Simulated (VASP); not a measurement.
A run of VASP 6.6.1 is set up as follows.

File INCAR:

```
ALGO = Normal ; EDIFF = 1E-6
ENCUT = 520 ; GGA = PE
ISIF = 2 ; ISMEAR = 0
LASPH = T ; LCHARG = F
LREAL = F ; LWAVE = F
NBANDS = 12 ; NELM = 80
PREC = Accurate ; SIGMA = 0.1
```

File KPOINTS:

```
k-points
0
Gamma
  14 14 14
```

Contents of POSCAR:

```
Li2B
1.0
    0.0000000000      2.7353965537      2.7353965537
    2.7353965537      0.0000000000      2.7353965537
    2.7353965537      2.7353965537      0.0000000000
Li B
2 1
Direct
    0.2500000000      0.2500000000      0.2500000000
    0.7500000000      0.7500000000      0.7500000000
    0.0000000000      0.0000000000      0.0000000000
```

Potentials or basis: VASP PAW PBE potentials, release 64 (Li_sv, B).

The run is started by

```sh
$ cat potpaw_PBE.64/Li_sv/POTCAR potpaw_PBE.64/B/POTCAR > POTCAR
$ mpirun -np 1 vasp_std > vasp.out
```

Problem. What does it give for the band gap on the k mesh?

Solution. None (metal or under the smearing width).

Time and hardware: the PBE single point behind this (3 atoms in its input) took 18 s on one MPI rank of Intel Xeon 6975P-C (Granite Rapids). The host was shared with other jobs.
